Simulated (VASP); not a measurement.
Given:

```
CELL_PARAMETERS angstrom
      4.45019     0.00000     0.00000
     -2.22510     3.85398     0.00000
      0.00000     0.00000     7.60204
ATOMIC_POSITIONS crystal
  Ba 0.00000 0.00000 0.00000
  Cd 0.66667 0.33333 0.36946
  Cd 0.33333 0.66667 0.63054
  P  0.66667 0.33333 0.73440
  P  0.33333 0.66667 0.26560
```

Computed with PBE GGA, VASP's PBE PAW potentials (set 64) (plane waves; VASP). Settings: 400 eV cut-off, Gaussian smearing of 0.050 eV, potentials Ba_sv Cd P.

Unless said otherwise, spin-orbit coupling is left out, though it shifts the bands of the heavy elements here.

**Question.** Give the energies of bands 17 to 25 at the high-symmetry points, in eV from the valence-band maximum.

**Answer.** 
```csv
band,Γ,M,K,A,L,H
17,-4.16,-4.58,-4.17,-3.46,-4.21,-4.05
18,-1.11,-3.67,-4.17,-1.48,-4.15,-4.05
19,-1.11,-1.83,-3.26,-0.70,-2.30,-2.76
20,-0.09,-1.78,-1.55,-0.70,-2.13,-2.02
21,0.00,-1.74,-1.55,-0.61,-0.70,-1.62
22,0.00,-1.26,-1.32,-0.61,-0.68,-1.62
23,0.69,1.08,2.84,0.69,1.14,2.38
24,0.84,2.96,2.84,1.81,2.15,2.38
25,2.08,2.98,3.42,2.84,2.31,4.07
```

The gap is indirect, 0.69 eV, from the valence maximum at Γ to the conduction minimum at A.

The structure comes from a computed database's BaCd2P2 entry (P-3m1); how it stands against other phases isn't given here. It was relaxed first.
